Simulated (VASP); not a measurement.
# NdTe (Pm-3m) in VASP: single point with LDA+U

Aim: the single point of NdTe with LDA+U.

Program: VASP 6.6.1. These are calculated values, not measurements. Logs are shortened: lines on timing, memory, paths and dates and some standing lists are left out, and cuts for length are marked.

### Step 1. The cell of the first run

Symmetry: Pm-3m, No. 221, cubic system. Conventional cell: a = 3.778 Å, b = 3.778 Å, c = 3.778 Å, α = 90.00°, β = 90.00°, γ = 90.00°. Within 4.3 Å of Nd (site symmetry m-3m) lie 8 Te at 3.27 Å and 6 Nd at 3.78 Å. Within 4.3 Å of Te (site symmetry m-3m) lie 8 Nd at 3.27 Å and 6 Te at 3.78 Å.

### Step 2. Single point, LDA+U, collinear spin, ferromagnetic start

The input, INCAR:

```
SYSTEM = NdTe
PREC     = Accurate       ! precision mode
ENCUT    = 600            ! plane-wave cutoff, eV
EDIFF    = 1E-6           ! SCF threshold, eV
ISMEAR   = 0              ! smearing method
SIGMA    = 0.05           ! smearing width, eV
LREAL    = .FALSE.        ! projectors in reciprocal space
LASPH    = .TRUE.         ! aspherical terms in the spheres
NELM     = 200            ! most SCF steps
ALGO     = Normal         ! electronic algorithm
ISIF     = 2              ! what is computed and relaxed
LWAVE    = .FALSE.        ! write WAVECAR
LCHARG   = .TRUE.         ! write CHGCAR
ISPIN    = 2              ! spin polarisation
MAGMOM   = 0.75 0         ! initial moments
LORBIT   = 11             ! projections on sites
NUPDOWN  = 0.75           ! fixed moment
LMAXMIX  = 6              ! l up to which the mixer works
LDAU     = .TRUE.         ! DFT+U
LDAUTYPE = 2            
LDAUL    = 3 -1           ! shell
LDAUU    = 1 0            ! U, eV
LDAUJ    = 0 0          
LDAUPRINT= 1            
GGA      = CA             ! functional
LELF     = .TRUE.         ! ELF
LVHAR    = .TRUE.       
NBANDS   = 21             ! bands
GGA_COMPAT= .FALSE.
```

The input, KPOINTS:

```
regular mesh
0
G
  5 5 5
  0 0 0
```

The input, POSCAR:

```
NdTe
1.0
    3.7784939200      0.0000000000      0.0000000000
    0.0000000000      3.7784939200      0.0000000000
    0.0000000000      0.0000000000      3.7784939200
Nd Te
1 1
Direct
    0.0000000000      0.0000000000      0.0000000000
    0.5000000000      0.5000000000      0.5000000000
```

Potentials or basis: VASP PAW PBE potentials, release 64 (Nd, Te).

Command:

```bash
> cat potpaw_PBE.64/Nd/POTCAR potpaw_PBE.64/Te/POTCAR > POTCAR
> mpirun -np 1 vasp_std > vasp.out
```

OUTCAR:

```text
SYSTEM = NdTe
   PREC = Accurate
   ENCUT = 600
   EDIFF = 1E-6
   ISMEAR = 0
   LREAL = .FALSE.
   LASPH = .TRUE.
   NELM = 200
   ISIF = 2
   ISPIN = 2
   LORBIT = 11
   NUPDOWN = 0.75
   GGA = CA

 ion  position               nearest neighbor table
   1  0.000  0.000  0.000-   2 3.27   2 3.27   2 3.27   2 3.27   2 3.27   2 3.27   2 3.27   2 3.27

   2  0.500  0.500  0.500-   1 3.27   1 3.27   1 3.27   1 3.27   1 3.27   1 3.27   1 3.27   1 3.27

  LATTYP: Found a simple cubic cell.
 ALAT       =     3.7784939200

  Lattice vectors:

 A1 = (   3.7784939200,   0.0000000000,   0.0000000000)
 A2 = (   0.0000000000,   3.7784939200,   0.0000000000)
 A3 = (   0.0000000000,   0.0000000000,   3.7784939200)

Analysis of symmetry for initial positions (statically):
=====================================================================
 Subroutine PRICEL returns:
 Original cell was already a primitive cell.

 Routine SETGRP: Setting up the symmetry group for a
 simple cubic supercell.

 Subroutine GETGRP returns: Found 48 space group operations
 (whereof 48 operations were pure point group operations)
 out of a pool of 48 trial point group operations.

The static configuration has the point symmetry O_h .

Analysis of symmetry for dynamics (positions and initial velocities):
=====================================================================
 Subroutine PRICEL returns:
 Original cell was already a primitive cell.

 Routine SETGRP: Setting up the symmetry group for a
 simple cubic supercell.

 Subroutine GETGRP returns: Found 48 space group operations
 (whereof 48 operations were pure point group operations)
 out of a pool of 48 trial point group operations.

The dynamic configuration has the point symmetry O_h .

Analysis of structural, dynamic, and magnetic symmetry:
=====================================================================
 Subroutine PRICEL returns:
 Original cell was already a primitive cell.

 Routine SETGRP: Setting up the symmetry group for a
 simple cubic supercell.

 Subroutine GETGRP returns: Found 48 space group operations
 (whereof 48 operations were pure point group operations)
 out of a pool of 48 trial point group operations.

The overall configuration has the point symmetry O_h .

 Subroutine INISYM returns: Found 48 space group operations
 (whereof 48 operations are pure point group operations),
 and found     1 'primitive' translations

----------------------------------------------------------------------------------------

                                     Primitive cell

  volume of cell :      53.9456

  direct lattice vectors                    reciprocal lattice vectors
     3.778493920  0.000000000  0.000000000     0.264655712  0.000000000  0.000000000
     0.000000000  3.778493920  0.000000000     0.000000000  0.264655712  0.000000000
     0.000000000  0.000000000  3.778493920     0.000000000  0.000000000  0.264655712

  length of vectors
[... 114 lines left out ...]
spin component  1

  0.4533  0.0000  0.3466 -0.0000  0.0000 -0.0000  0.0000
  0.0000  0.0709 -0.0000  0.0000 -0.0000 -0.0000 -0.0000
  0.3466 -0.0000  0.2743 -0.0000 -0.0000 -0.0000 -0.0000
 -0.0000  0.0000 -0.0000  0.7217 -0.0000  0.0000  0.0000
  0.0000 -0.0000 -0.0000 -0.0000  0.2743  0.0000 -0.3466
 -0.0000 -0.0000 -0.0000  0.0000  0.0000  0.0059 -0.0000
  0.0000 -0.0000 -0.0000  0.0000 -0.3466 -0.0000  0.4533

spin component  2

  0.1204  0.0000 -0.1312  0.0000 -0.0000 -0.0000 -0.0000
  0.0000  0.0437  0.0000  0.0000  0.0000  0.0000  0.0000
 -0.1312  0.0000  0.1881  0.0000  0.0000  0.0000  0.0000
  0.0000  0.0000  0.0000  0.0187  0.0000 -0.0000 -0.0000
 -0.0000  0.0000  0.0000  0.0000  0.1881 -0.0000  0.1312
 -0.0000  0.0000  0.0000 -0.0000 -0.0000  0.2898  0.0000
 -0.0000  0.0000  0.0000 -0.0000  0.1312  0.0000  0.1204

 occupancies and eigenvectors

  o =  0.0059  v = -0.6124  0.0000  0.7906 -0.0000  0.0000 -0.0000  0.0000  0.0000  0.0000  0.0000  0.0000  0.0000  0.0000  0.0000      0.0000  0.0000  0.0000  0.0000  0.0000  0.0000  0.0000  0.0000  0.0000  0.0000  0.0000  0.0000  0.0000  0.0000
  o =  0.0059  v =  0.0000  0.0000  0.0000  0.0000 -0.7902 -0.0291 -0.6121  0.0000  0.0000  0.0000  0.0000  0.0000  0.0000  0.0000      0.0000  0.0000  0.0000  0.0000  0.0000  0.0000  0.0000  0.0000  0.0000  0.0000  0.0000  0.0000  0.0000  0.0000
  o =  0.0059  v =  0.0000  0.0000 -0.0000 -0.0000  0.0230 -0.9996  0.0178  0.0000  0.0000  0.0000  0.0000  0.0000  0.0000  0.0000      0.0000  0.0000  0.0000  0.0000  0.0000  0.0000  0.0000  0.0000  0.0000  0.0000  0.0000  0.0000  0.0000  0.0000
  o =  0.0187  v =  0.0000  0.0000  0.0000  0.0000  0.0000  0.0000  0.0000 -0.0021  0.0000 -0.0016 -0.0609  0.6112  0.0000 -0.7891      0.0000  0.0000  0.0000  0.0000  0.0000  0.0000  0.0000  0.0000  0.0000  0.0000  0.0000  0.0000  0.0000  0.0000
  o =  0.0187  v =  0.0000  0.0000  0.0000  0.0000  0.0000  0.0000  0.0000  0.7906  0.0000  0.6124 -0.0053  0.0014  0.0000 -0.0019      0.0000  0.0000  0.0000  0.0000  0.0000  0.0000  0.0000  0.0000  0.0000  0.0000  0.0000  0.0000  0.0000  0.0000
  o =  0.0187  v =  0.0000  0.0000  0.0000  0.0000  0.0000  0.0000  0.0000  0.0041 -0.0000  0.0031  0.9981  0.0373  0.0000 -0.0482      0.0000  0.0000  0.0000  0.0000  0.0000  0.0000  0.0000  0.0000  0.0000  0.0000  0.0000  0.0000  0.0000  0.0000
  o =  0.0437  v =  0.0000  0.0000  0.0000  0.0000  0.0000  0.0000  0.0000  0.0000 -1.0000  0.0000  0.0000  0.0000 -0.0000 -0.0000      0.0000  0.0000  0.0000  0.0000  0.0000  0.0000  0.0000  0.0000  0.0000  0.0000  0.0000  0.0000  0.0000  0.0000
  o =  0.0709  v =  0.0000 -1.0000  0.0000  0.0000 -0.0000 -0.0000 -0.0000  0.0000  0.0000  0.0000  0.0000  0.0000  0.0000  0.0000      0.0000  0.0000  0.0000  0.0000  0.0000  0.0000  0.0000  0.0000  0.0000  0.0000  0.0000  0.0000  0.0000  0.0000
  o =  0.2898  v =  0.0000  0.0000  0.0000  0.0000  0.0000  0.0000  0.0000  0.0000  0.0000  0.0000  0.0000  0.0495 -0.9980  0.0384      0.0000  0.0000  0.0000  0.0000  0.0000  0.0000  0.0000  0.0000  0.0000  0.0000  0.0000  0.0000  0.0000  0.0000
  o =  0.2898  v =  0.0000  0.0000  0.0000  0.0000  0.0000  0.0000  0.0000  0.6124  0.0000 -0.7906  0.0000 -0.0000 -0.0000 -0.0000      0.0000  0.0000  0.0000  0.0000  0.0000  0.0000  0.0000  0.0000  0.0000  0.0000  0.0000  0.0000  0.0000  0.0000
  o =  0.2898  v =  0.0000  0.0000  0.0000  0.0000  0.0000  0.0000  0.0000 -0.0000  0.0000 -0.0000  0.0000 -0.7890 -0.0627 -0.6112      0.0000  0.0000  0.0000  0.0000  0.0000  0.0000  0.0000  0.0000  0.0000  0.0000  0.0000  0.0000  0.0000  0.0000
  o =  0.7217  v =  0.0000 -0.0000 -0.0000 -0.9917 -0.0788 -0.0000  0.1018  0.0000  0.0000  0.0000  0.0000  0.0000  0.0000  0.0000      0.0000  0.0000  0.0000  0.0000  0.0000  0.0000  0.0000  0.0000  0.0000  0.0000  0.0000  0.0000  0.0000  0.0000
  o =  0.7217  v =  0.0000  0.0000  0.0000 -0.1287  0.6073  0.0000 -0.7840  0.0000  0.0000  0.0000  0.0000  0.0000  0.0000  0.0000      0.0000  0.0000  0.0000  0.0000  0.0000  0.0000  0.0000  0.0000  0.0000  0.0000  0.0000  0.0000  0.0000  0.0000
  o =  0.7217  v = -0.7906  0.0000 -0.6124  0.0000 -0.0000  0.0000 -0.0000  0.0000  0.0000  0.0000  0.0000  0.0000  0.0000  0.0000      0.0000  0.0000  0.0000  0.0000  0.0000  0.0000  0.0000  0.0000  0.0000  0.0000  0.0000  0.0000  0.0000  0.0000

 number of electron      20.0000008 magnetization       0.7500016

 Free energy of the ion-electron system (eV)
  ---------------------------------------------------
  ext. energy  EPLUGINS =         0.00000000
  ---------------------------------------------------
  free energy    TOTEN  =       -11.32104709 eV

  energy without entropy =      -11.29866294  energy(sigma->0) =      -11.30985502

 E-fermi :   8.0524     XC(G=0): -10.8564

 val. band max:        8.0435752917   @ k =   0.2000   0.2000   0.0000
 cond. band min:       7.1591676575   @ k =   0.2000   0.2000   0.2000
 fundamental gap:     -0.8844076342
 Fermi energy:         7.1301556190

 spin component 1

 k-point     1 :       0.0000    0.0000    0.0000
  band No.  band energies     occupation
      1     -29.5403      1.00000
      2     -10.6993      1.00000
      3     -10.6993      1.00000
      4     -10.6993      1.00000
      5      -4.9075      1.00000
      6       6.1034      1.00000
[... 229 lines left out ...]
     20      13.8853      0.00000
     21      14.5866      0.00000
 Fermi energy:         8.0524409975

 spin component 2

 k-point     1 :       0.0000    0.0000    0.0000
  band No.  band energies     occupation
      1     -29.0885      1.00000
      2     -10.4106      1.00000
      3     -10.4106      1.00000
      4     -10.4106      1.00000
      5      -4.9915      1.00000
      6       6.3438      1.00000
[... 229 lines left out ...]
     20      13.9474      0.00000
     21      14.5782      0.00000

------------------------ aborting loop because EDIFF is reached ----------------------------------------

  FORCE on cell =-STRESS in cart. coord.  units (eV):
  Direction    XX          YY          ZZ          XY          YZ          ZX
  --------------------------------------------------------------------------------------
  -------------------------------------------------------------------------------------
  Total       -0.4770075     -0.4770075     -0.4770075      0.0000000      0.0000000     -0.0000000
  in kB      -14.1670545    -14.1670545    -14.1670545      0.0000000      0.0000000     -0.0000000
  external PRESSURE =     -14.1670545 kB  Pullay stress =       0.0000000 kB

 VOLUME and BASIS-vectors are now :
 -----------------------------------------------------------------------------
  energy-cutoff  :      600.00
  volume of cell :       53.95
      direct lattice vectors                 reciprocal lattice vectors
     3.778493920  0.000000000  0.000000000     0.264655712  0.000000000  0.000000000
     0.000000000  3.778493920  0.000000000     0.000000000  0.264655712  0.000000000
     0.000000000  0.000000000  3.778493920     0.000000000  0.000000000  0.264655712

 POSITION                                       TOTAL-FORCE (eV/Angst)
 -----------------------------------------------------------------------------------
      0.00000      0.00000      0.00000         0.000000      0.000000      0.000000
      1.88925      1.88925      1.88925         0.000000      0.000000      0.000000
 -----------------------------------------------------------------------------------
    total drift:                                0.000000     -0.000000     -0.000000

  FREE ENERGIE OF THE ION-ELECTRON SYSTEM (eV)
  ---------------------------------------------------
  free  energy   TOTEN  =       -11.3210470920 eV

  energy  without entropy=      -11.2986629439  energy(sigma->0) =      -11.30985502

 total charge

# of ion       s       p       d       f       tot
--------------------------------------------------
    1        1.969   5.328   0.561   3.217  11.075
    2        1.355   2.094   0.038   0.000   3.487
--------------------------------------------------
tot          3.324   7.422   0.599   3.217  14.562

 magnetization (x)

# of ion       s       p       d       f       tot
--------------------------------------------------
    1       -0.012  -0.047  -0.149   1.284   1.076
    2       -0.001  -0.040  -0.013   0.000  -0.054
--------------------------------------------------
tot         -0.013  -0.087  -0.162   1.284   1.022
```

Run time: 48 s. Hardware: 1 thread of Intel Xeon (Emerald Rapids), shared host; peak memory 0.18 GiB.

Results:

```yaml
Free_energy: -11.3210 eV
Pressure: -1.4 GPa
Net_moment: 0.75 μB per cell
Site_moments: Nd +1.08; Te -0.05 μB
Valence_electrons_inside_the_program's_atomic_spheres: Nd 11.07; Te 3.49
```

Eigenvalues of the final occupation matrices:
| site | spin | trace | eigenvalues |
| --- | --- | --- | --- |
| site 1 f | 1 | 2.25 | 0.01 0.01 0.01 0.07 0.72 0.72 0.72 |
| site 1 f | 2 | 0.97 | 0.02 0.02 0.02 0.04 0.29 0.29 0.29 |

Caveat: the magnetic or orbital state may not be the lowest; the PAW data sets were made with another functional, which shifts forces and pressure a little; spin-orbit coupling is left out, which moves the levels of the heavy elements; the total moment is fixed, so each spin has its own Fermi level and the state may be an excited one.
